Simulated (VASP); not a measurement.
# Na16Cl15 (a cell with a defect) in VASP: single point with PBE

Aim: the single point of Na16Cl15 (a cell with a defect) with PBE.

Program: VASP 6.6.1. These are calculated values, not measurements. Logs are shortened: lines on timing, memory, paths and dates and some standing lists are left out, and cuts for length are marked.

## 1. The cell of the first run

The cell holds a defect, 31 atoms: a = 9.734 Å, b = 9.734 Å, c = 9.734 Å, α = 109.47°, β = 109.47°, γ = 109.47°.

## 2. Single point, PBE, collinear spin

Contents of INCAR:

```
SYSTEM = Na16Cl15
  PREC = Accurate
  ENCUT = 520
  EDIFF = 1E-6
  ISMEAR = -1
  SIGMA = 0.01
  LREAL = Auto
  LASPH = .True.
  NELM = 150
  ALGO = Normal
  ISIF = 2
  LWAVE = .False.
  LCHARG = .False.
  ISPIN = 2
  MAGMOM = 0 0.01 0 0.01 0.01 0.01 0 0 0 0 0 0 0.01 0 0 0.01 0.08 0.04 0.08 0.08 0.08 0.08 0.08 0.04 0.08 0.04 0.08 0.08 0.08 0.08 0.08
  LORBIT = 11
  NUPDOWN = 2.0
  GGA = PE
  NELECT = 216.0
  NBANDS = 134
  KPAR = 2
  NCORE = 2
```

Contents of KPOINTS:

```
Automatic mesh
0
Gamma
  2 2 2
  0 0 0
```

Contents of POSCAR:

```
Na16Cl15
1.0
   -5.6200000000      5.6200000000      5.6200000000
    5.6200000000     -5.6200000000      5.6200000000
    5.6200000000      5.6200000000     -5.6200000000
Na Cl
16 15
Direct
    0.0000000000      0.0000000000      0.0000000000
    0.2341663130      0.2341663130      0.5000000000
    0.5000000000      0.5000000000      0.0000000000
    0.7658336870      0.7658336870      0.5000000000
    0.2341663130      0.5000000000      0.2341663130
    0.5000000000      0.7658336870      0.7658336870
    0.7500000000      0.0000000000      0.2500000000
    0.0000000000      0.2500000000      0.7500000000
    0.5000000000      0.0000000000      0.5000000000
    0.7500000000      0.2500000000      0.0000000000
    0.0000000000      0.5000000000      0.5000000000
    0.2500000000      0.7500000000      0.0000000000
    0.7658336870      0.5000000000      0.7658336870
    0.0000000000      0.7500000000      0.2500000000
    0.2500000000      0.0000000000      0.7500000000
    0.5000000000      0.2341663130      0.2341663130
    0.7457196940      0.7457196940     -0.0085606120
    0.0000000000      0.0000000000      0.5000000000
    0.2542803060      0.2542803060      0.0085606120
    0.7457196940     -0.0085606120      0.7457196940
    0.0085606120      0.2542803060      0.2542803060
    0.2542803060      0.5000000000      0.7457196940
    0.5000000000      0.7457196940      0.2542803060
    0.0000000000      0.5000000000      0.0000000000
    0.2542803060      0.7457196940      0.5000000000
    0.5000000000      0.0000000000      0.0000000000
    0.7457196940      0.2542803060      0.5000000000
    0.2542803060      0.0085606120      0.2542803060
    0.5000000000      0.2542803060      0.7457196940
    0.7457196940      0.5000000000      0.2542803060
   -0.0085606120      0.7457196940      0.7457196940
```

Potentials or basis: VASP PAW PBE potentials, release 64 (Na_pv, Cl).

Command:

```bash
$ cat potpaw_PBE.64/Na_pv/POTCAR potpaw_PBE.64/Cl/POTCAR > POTCAR
$ mpirun -np 4 vasp_std > vasp.out
```

OUTCAR:

```text
SYSTEM = Na16Cl15
   PREC = Accurate
   ENCUT = 520
   EDIFF = 1E-6
   ISMEAR = -1
   LREAL = Auto
   LASPH = .True.
   NELM = 150
   ISIF = 2
   ISPIN = 2
   LORBIT = 11
   NUPDOWN = 2.0
   GGA = PE
   NELECT = 216.0

 ion  position               nearest neighbor table
   1  0.000  0.000  0.000-
   2  0.234  0.234  0.500-  18 2.63
   3  0.500  0.500  0.000-
   4  0.766  0.766  0.500-  18 2.63
   5  0.234  0.500  0.234-  24 2.63
   6  0.500  0.766  0.766-  26 2.63
   7  0.750  0.000  0.250-
   8  0.000  0.250  0.750-
   9  0.500  0.000  0.500-
  10  0.750  0.250  0.000-
  11  0.000  0.500  0.500-
  12  0.250  0.750  0.000-
  13  0.766  0.500  0.766-  24 2.63
  14  0.000  0.750  0.250-
  15  0.250  0.000  0.750-
  16  0.500  0.234  0.234-  26 2.63
  17  0.746  0.746  0.991-
  18  0.000  0.000  0.500-   2 2.63   4 2.63
  19  0.254  0.254  0.009-
  20  0.746  0.991  0.746-
  21  0.009  0.254  0.254-
  22  0.254  0.500  0.746-
  23  0.500  0.746  0.254-
  24  0.000  0.500  0.000-   5 2.63  13 2.63
  25  0.254  0.746  0.500-
  26  0.500  0.000  0.000-   6 2.63  16 2.63
  27  0.746  0.254  0.500-
  28  0.254  0.009  0.254-
  29  0.500  0.254  0.746-
  30  0.746  0.500  0.254-
  31  0.991  0.746  0.746-

  LATTYP: Found a body centered cubic cell.
 ALAT       =    11.2400000000

  Lattice vectors:

 A1 = (  -5.6200000000,   5.6200000000,   5.6200000000)
 A2 = (   5.6200000000,  -5.6200000000,   5.6200000000)
 A3 = (   5.6200000000,   5.6200000000,  -5.6200000000)

Analysis of symmetry for initial positions (statically):
=====================================================================
 Subroutine PRICEL returns:
 Original cell was already a primitive cell.

 Routine SETGRP: Setting up the symmetry group for a
 body centered cubic supercell.

 Subroutine GETGRP returns: Found 48 space group operations
 (whereof 12 operations were pure point group operations)
 out of a pool of 48 trial point group operations.

The static configuration has the point symmetry D_3d.
 The point group associated with its full space group is O_h .

Analysis of symmetry for dynamics (positions and initial velocities):
=====================================================================
 Subroutine PRICEL returns:
 Original cell was already a primitive cell.

[... 191 lines left out ...]
  energy-cutoff  :      520.00
  volume of cell :      710.02
 maximum number of plane-waves:     19166
   NGX = 37   NGY = 37   NGZ = 37

 number of electron     215.9999815 magnetization       2.0002409

 Free energy of the ion-electron system (eV)
  ---------------------------------------------------
  ext. energy  EPLUGINS =         0.00000000
  ---------------------------------------------------
  free energy    TOTEN  =      -100.67182904 eV

  energy without entropy =     -100.66695848  energy(sigma->0) =     -100.66939376

 E-fermi :  -1.0980     XC(G=0):  -8.0435

 val. band max:        4.2597809462   @ k =   0.5000   0.5000   0.5000
 cond. band min:      -1.0837476811   @ k =   0.5000   0.0000   0.0000
 fundamental gap:     -5.3435286273
 Fermi energy:         4.5255473237

 spin component 1

 k-point     1 :       0.0000    0.0000    0.0000
  band No.  band energies     occupation
      1     -21.8536      1.00000
      2     -21.8536      1.00000
      3     -21.8481      1.00000
      4     -21.8481      1.00000
      5     -21.8481      1.00000
      6     -21.8452      1.00000
[... 358 lines left out ...]
    119       7.4168      0.00000
    120       7.4168      0.00000
 Fermi energy:        -1.0980484479

 spin component 2

 k-point     1 :       0.0000    0.0000    0.0000
  band No.  band energies     occupation
      1     -21.8526      1.00000
      2     -21.8526      1.00000
      3     -21.8470      1.00000
      4     -21.8470      1.00000
      5     -21.8470      1.00000
      6     -21.8437      1.00000
[... 358 lines left out ...]
    119       7.5914      0.00000
    120       7.5914      0.00000
 [bands above 120 left out]

------------------------ aborting loop because EDIFF is reached ----------------------------------------

  FORCE on cell =-STRESS in cart. coord.  units (eV):
  Direction    XX          YY          ZZ          XY          YZ          ZX
  --------------------------------------------------------------------------------------
  -------------------------------------------------------------------------------------
  Total        0.6110782      0.6110782      0.6110782     -0.0000000     -0.0000000      0.0000000
  in kB        1.3789179      1.3789179      1.3789179     -0.0000000     -0.0000000      0.0000000
  external PRESSURE =       1.3789179 kB  Pullay stress =       0.0000000 kB

 VOLUME and BASIS-vectors are now :
 -----------------------------------------------------------------------------
  energy-cutoff  :      520.00
  volume of cell :      710.02
      direct lattice vectors                 reciprocal lattice vectors
    -5.620000000  5.620000000  5.620000000     0.000000000  0.088967972  0.088967972
     5.620000000 -5.620000000  5.620000000     0.088967972  0.000000000  0.088967972
     5.620000000  5.620000000 -5.620000000     0.088967972  0.088967972  0.000000000

 POSITION                                       TOTAL-FORCE (eV/Angst)
 -----------------------------------------------------------------------------------
      0.00000      0.00000      0.00000         0.000000      0.000000      0.000000
      2.81000      2.81000     -0.17797         0.000000      0.000000      0.542051
      0.00000      0.00000      5.62000         0.000000      0.000000      0.000000
      2.81000      2.81000      5.79797         0.000000      0.000000     -0.542051
      2.81000     -0.17797      2.81000         0.000000      0.542051      0.000000
      5.79797      2.81000      2.81000        -0.542051      0.000000      0.000000
[... 23 lines left out ...]
      0.04811      2.81000      5.57189        -0.202438      0.000000      0.202438
      2.81000      5.57189      5.57189         0.000000      0.202438      0.202438
 -----------------------------------------------------------------------------------
    total drift:                                0.000000      0.000000     -0.000000

  FREE ENERGIE OF THE ION-ELECTRON SYSTEM (eV)
  ---------------------------------------------------
  free  energy   TOTEN  =      -100.6718290436 eV

  energy  without entropy=     -100.6669584780  energy(sigma->0) =     -100.66939376

 total charge

# of ion       s       p       d       tot
------------------------------------------
    1        0.043   5.978   0.000   6.021
    2        0.050   5.981   0.000   6.031
    3        0.043   5.978   0.000   6.021
    4        0.050   5.981   0.000   6.031
    5        0.050   5.981   0.000   6.031
    6        0.050   5.981   0.000   6.031
[... 23 lines left out ...]
   30        1.592   3.556   0.000   5.149
   31        1.592   3.556   0.000   5.149
--------------------------------------------------
tot         24.601 149.083   0.000 173.684

 magnetization (x)

# of ion       s       p       d       tot
------------------------------------------
    1        0.001   0.000   0.000   0.001
    2        0.007   0.003   0.000   0.010
    3        0.001   0.000   0.000   0.001
    4        0.007   0.003   0.000   0.010
    5        0.007   0.003   0.000   0.010
    6        0.007   0.003   0.000   0.010
[... 23 lines left out ...]
   30        0.004   0.059   0.000   0.063
   31        0.004   0.059   0.000   0.063
--------------------------------------------------
tot          0.101   0.821   0.000   0.922
```

stdout:

```text
POSCAR found type information on POSCAR NaCl
 POSCAR found :  2 types and      31 ions
 scaLAPACK will be used
 LDA part: xc-table for (Slater+PW92), standard interpolation
 POSCAR, INCAR and KPOINTS ok, starting setup
 FFT: planning ... GRIDC
 FFT: planning ... GRID_SOFT
 FFT: planning ... GRID
 WAVECAR not read
 entering main loop
 the old and the new charge density differ
 old charge density:   217.00000 new  215.99998
BRMIX: very serious problems
 the old and the new charge density differ
 old charge density:   217.00000 new  215.99998
    0.930E+00
```

Run time: 5.2 min. Hardware: 4 MPI ranks of Intel Xeon Platinum 8375C at 2.90GHz (Ice Lake), shared host; peak memory 0.7 GiB.

What came out:

```
Free energy                                           : -100.6718 eV
Largest force                                         : 0.542 eV/Å
Net moment                                            : 2.00 μB per cell
Site moments                                          : Na +0.00, +0.01 (each value once); Cl +0.06, +0.03 (each value once) μB
Valence electrons inside the program's atomic spheres : Na 6.02, 6.03 (each value once); Cl 5.15, 5.17 (each value once)
```

Forces in eV/Å, atoms in the order of the input:
```
Na   0.000  0.000  0.000
Na   0.000  0.000  0.542
Na   0.000  0.000  0.000
Na   0.000  0.000 -0.542
Na   0.000  0.542  0.000
Na  -0.542  0.000  0.000
Na   0.000  0.000  0.000
Na   0.000  0.000  0.000
Na   0.000  0.000  0.000
Na   0.000  0.000  0.000
Na   0.000  0.000  0.000
Na   0.000  0.000  0.000
Na   0.000 -0.542  0.000
Na   0.000  0.000  0.000
Na   0.000  0.000  0.000
Na   0.542  0.000  0.000
Cl   0.202  0.202  0.000
Cl   0.000  0.000  0.000
Cl  -0.202 -0.202  0.000
Cl   0.202  0.000  0.202
Cl   0.000 -0.202 -0.202
Cl   0.202  0.000 -0.202
Cl   0.000 -0.202  0.202
Cl   0.000  0.000  0.000
Cl   0.202 -0.202  0.000
Cl   0.000  0.000  0.000
Cl  -0.202  0.202  0.000
Cl  -0.202  0.000 -0.202
Cl   0.000  0.202 -0.202
Cl  -0.202  0.000  0.202
Cl   0.000  0.202  0.202
```

Caveat: the k points lie up to 0.40 Å⁻¹ apart; the cell carries a net charge on a neutralising background, which shifts energy and pressure; the cell is charged against a uniform background, so pressure and absolute levels hang on convention; the total moment is fixed, so each spin has its own Fermi level and the state may be an excited one.
